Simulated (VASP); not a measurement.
Output of a VASP run:

### OSZICAR
```
       N       E                     dE             d eps       ncg     rms          rms(c)
DAV:   1    -0.729992211194E+02   -0.72999E+02   -0.93503E-06   778   0.188E-02    0.264E-03
DAV:   2    -0.729992204924E+02    0.62695E-06   -0.54266E-06   865   0.121E-02    0.258E-03
DAV:   3    -0.729992202081E+02    0.28428E-06   -0.93121E-07   625   0.461E-03    0.177E-03
DAV:   4    -0.729992201714E+02    0.36714E-07   -0.88354E-07   416   0.347E-03
   1 F= -.72999220E+02 E0= -.72999220E+02  d E =-.702683E-15
```

OUTCAR:
```
------------------------ aborting loop because EDIFF is reached ----------------------------------------
  FORCE on cell =-STRESS in cart. coord.  units (eV):
  Direction    XX          YY          ZZ          XY          YZ          ZX
  --------------------------------------------------------------------------------------
  Total       -1.4732719     -2.3618118     -0.6188599      0.0000000      0.0000000      0.0000000
  in kB       -3.2346275     -5.1854525     -1.3587317      0.0000000      0.0000000      0.0000000
  external PRESSURE =      -3.2596039 kB  Pullay stress =       0.0000000 kB
  volume of cell :      729.74
      direct lattice vectors                 reciprocal lattice vectors
     5.732421505  0.000000000  0.000000000     0.174446349  0.000000000  0.000000000
     0.000000000  4.053433733  0.000000000     0.000000000  0.246704416  0.000000000
     0.000000000  0.000000000 31.405666741     0.000000000  0.000000000  0.031841387
 POSITION                                       TOTAL-FORCE (eV/Angst)
 -----------------------------------------------------------------------------------
      5.37080      0.00000     22.30643         0.005913      0.000000     -0.005447
      2.96868      2.02672     20.88908        -0.001337      0.000000     -0.027986
      0.06889      0.00000     18.71684        -0.001534      0.000000      0.011866
      2.93253      2.02672     16.74761        -0.002336      0.000000     -0.013779
      0.06632      0.00000     14.65805        -0.002336      0.000000      0.013779
      2.93510      2.02672     12.68883        -0.001534      0.000000     -0.011866
      0.10247      0.00000     10.51659        -0.001337      0.000000      0.027986
      2.50459      2.02672      9.09923         0.005913      0.000000      0.005447
      1.52799      0.00000     20.75297        -0.003073      0.000000     -0.000564
      4.21148      2.02672     23.04391        -0.012643      0.000000     -0.019400
      1.49721      0.00000     16.69229         0.015757      0.000000      0.016833
      4.35211      2.02672     18.78721        -0.000748      0.000000      0.000785
      1.48590      0.00000     12.61846        -0.000748      0.000000     -0.000785
      4.36342      2.02672     14.71338         0.015757      0.000000     -0.016833
      1.34526      0.00000      8.36175        -0.012643      0.000000      0.019400
      4.39420      2.02672     10.65270        -0.003073      0.000000      0.000564
 -----------------------------------------------------------------------------------
    total drift:                                0.000461      0.000000      0.000001
  FREE ENERGIE OF THE ION-ELECTRON SYSTEM (eV)
  ---------------------------------------------------
  free  energy   TOTEN  =       -72.9992201714 eV

  energy  without entropy=      -72.9992201714  energy(sigma->0) =      -72.99922017

 total charge

# of ion       s       p       d       tot
------------------------------------------
    1        0.441   0.319   0.000   0.760
    2        0.401   0.350   0.000   0.751
    3        0.403   0.353   0.000   0.756
    4        0.404   0.354   0.000   0.758
    5        0.404   0.354   0.000   0.758
    6        0.403   0.353   0.000   0.756
    7        0.401   0.350   0.000   0.751
    8        0.441   0.319   0.000   0.760
    9        1.198   1.648   0.024   2.870
   10        1.244   1.541   0.023   2.808
   11        1.195   1.655   0.023   2.873
   12        1.196   1.644   0.023   2.863
   13        1.196   1.644   0.023   2.863
   14        1.195   1.655   0.023   2.873
   15        1.244   1.541   0.023   2.808
   16        1.198   1.648   0.024   2.870
--------------------------------------------------
tot         12.963  15.730   0.185  28.878
```
(Selected blocks of OUTCAR.)

**POSCAR**
```
AlAs(110) slab
1
    5.7324215054     0.0000000000     0.0000000000
    0.0000000000     4.0534337327     0.0000000000
    0.0000000000     0.0000000000    31.4056667410
Al As
8 8
Direct
  0.9369158508   0.0000000000   0.7102677492
  0.5178761569   0.5000000000   0.6651372565
  0.0120181165   0.0000000000   0.5959700353
  0.5115693400   0.5000000000   0.5332672165
  0.0115693400   0.0000000000   0.4667327835
  0.5120181165   0.5000000000   0.4040299647
  0.0178761569   0.0000000000   0.3348627435
  0.4369158508   0.5000000000   0.2897322508
  0.2665516250   0.0000000000   0.6608033299
  0.7346765623   0.5000000000   0.7337501690
  0.2611826240   0.0000000000   0.5315055752
  0.7592097245   0.5000000000   0.5982108115
  0.2592097245   0.0000000000   0.4017891885
  0.7611826240   0.5000000000   0.4684944248
  0.2346765623   0.0000000000   0.2662498310
  0.7665516250   0.5000000000   0.3391966701
```

### Question
Reconstruct the remaining input files.

### Answer
One answer among several that fit: the input of the run itself, PBE GGA, plane waves, VASP's PBE PAW potentials (set 64).

**KPOINTS**
```
Automatic
0
Gamma
  4 5 1
0 0 0
```

**INCAR**
```
SYSTEM=AlAs(110) slab
PREC=Normal; ENCUT=400; LREAL=F
LASPH=T
EDIFF=1E-6; NELM=100; NELMIN=4
ALGO=Normal; LMAXMIX=4
ISMEAR=0; SIGMA=0.05
GGA=PE
LWAVE=F; LCHARG=F; LORBIT=11
LVHAR=T
DIPOL=0.5 0.5 0.5
LDIPOL=T; IDIPOL=3
```

POTCAR, in this order: Al As (PBE.64 set). Program: vasp_std. Read from the step before: WAVECAR.

The cell is a thin slab with vacuum, built from AlAs (zinc blende): (110) face.
